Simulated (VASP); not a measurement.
Computed with PBEsol GGA, VASP's PBE PAW potentials (set 64) (plane waves; VASP 6.6.1).

VASP input:

### POSCAR
```
Ho
1
    0.0000000000     2.4429849976     2.4429849976
    2.4429849976     0.0000000000     2.4429849976
    2.4429849976     2.4429849976    -0.0000000000
Ho
1
Direct
  0.0000000000   0.0000000000   0.0000000000
```

**INCAR**
```
SYSTEM = Ho
PREC = Accurate
ENCUT = 400
EDIFF = 1E-7
NELM = 100
ALGO = Normal
LREAL = .FALSE.
LASPH = .TRUE.
ISMEAR = 0
SIGMA = 0.05
GGA = PS
LMAXMIX = 6
LWAVE = .FALSE.
LCHARG = .FALSE.
LORBIT = 11
ICHARG = 11
```

**KPOINTS**
```
k-points along high-symmetry lines
15
Line-mode
Reciprocal
  0.000000   0.000000   0.000000 ! GAMMA
  0.500000   0.000000   0.500000 ! X

  0.500000   0.000000   0.500000 ! X
  0.625000   0.250000   0.625000 ! U

  0.375000   0.375000   0.750000 ! K
  0.000000   0.000000   0.000000 ! GAMMA

  0.000000   0.000000   0.000000 ! GAMMA
  0.500000   0.500000   0.500000 ! L

  0.500000   0.500000   0.500000 ! L
  0.500000   0.250000   0.750000 ! W

  0.500000   0.250000   0.750000 ! W
  0.500000   0.000000   0.500000 ! X
```

POTCAR, in this order: Ho_3 (PBE.64 set). Program: vasp_std. Read from the step before: CHGCAR.

Output of the run:

File OSZICAR:
```
       N       E                     dE             d eps       ncg     rms          rms(c)
DAV:   1     0.210017390228E+01    0.21002E+01   -0.41638E+03  1840   0.794E+02
DAV:   2    -0.589924590243E+01   -0.79994E+01   -0.73007E+01  2056   0.866E+01
DAV:   3    -0.606297461556E+01   -0.16373E+00   -0.16361E+00  1976   0.100E+01
DAV:   4    -0.606460086315E+01   -0.16262E-02   -0.16261E-02  2320   0.151E+00
DAV:   5    -0.606460286187E+01   -0.19987E-05   -0.19989E-05  1968   0.468E-02
DAV:   6    -0.606460288372E+01   -0.21850E-07   -0.21836E-07  2264   0.565E-03
   1 F= -.60646029E+01 E0= -.60642582E+01  d E =-.689309E-03
```

OUTCAR:
```
 val. band max:        3.2803692890   @ k =   0.2500   0.0000   0.2500

 cond. band min:       3.3099797458   @ k =   0.5000   0.3929   0.6071



 k-point     1 :       0.0000    0.0000    0.0000
  band No.  band energies     occupation
      1     -20.1907      2.00000
      2     -20.1907      2.00000
      3     -20.1907      2.00000
      4      -2.2653      2.00000
      5       5.2133      0.00000
      6       5.2133      0.00000
      7       5.2133      0.00000
      8       7.7280      0.00000

 k-point     2 :       0.0357    0.0000    0.0357
  band No.  band energies     occupation
      1     -20.2012      2.00000
      2     -20.1943      2.00000
      3     -20.1943      2.00000
      4      -2.2136      2.00000
      5       5.1445      0.00000
      6       5.2434      0.00000
      7       5.2434      0.00000
      8       7.6413      0.00000

 k-point     3 :       0.0714    0.0000    0.0714
  band No.  band energies     occupation
      1     -20.2320      2.00000
      2     -20.2049      2.00000
      3     -20.2049      2.00000
      4      -2.0604      2.00000
      5       4.9518      0.00000
      6       5.3337      0.00000
      7       5.3337      0.00000
      8       7.3924      0.00000

 k-point     4 :       0.1071    0.0000    0.1071
  band No.  band energies     occupation
      1     -20.2809      2.00000
      2     -20.2219      2.00000
      3     -20.2219      2.00000
      4      -1.8113      2.00000
      5       4.6685      0.00000
      6       5.4841      0.00000
      7       5.4841      0.00000
      8       7.0131      0.00000

 k-point     5 :       0.1429    0.0000    0.1429
  band No.  band energies     occupation
      1     -20.3447      2.00000
      2     -20.2445      2.00000
      3     -20.2445      2.00000
      4      -1.4759      2.00000
      5       4.3318      0.00000
      6       5.6942      0.00000
      7       5.6942      0.00000
      8       6.5493      0.00000
...
```

The 4f electrons are frozen in the core of the lanthanide potential, so 4f levels and their magnetism are missing. The run is not spin-polarized. It gives a metal: the "val. band max" and "cond. band min" lines only mark levels next to the Fermi level on this path, not the edges of a gap. The density is held fixed in this step, so its total energy and stress have no physical meaning.

The structure was generated: Ho was put into the fcc type (Fm-3m), which need not be its known phase. It was relaxed first, which changed the volume by -7 %.
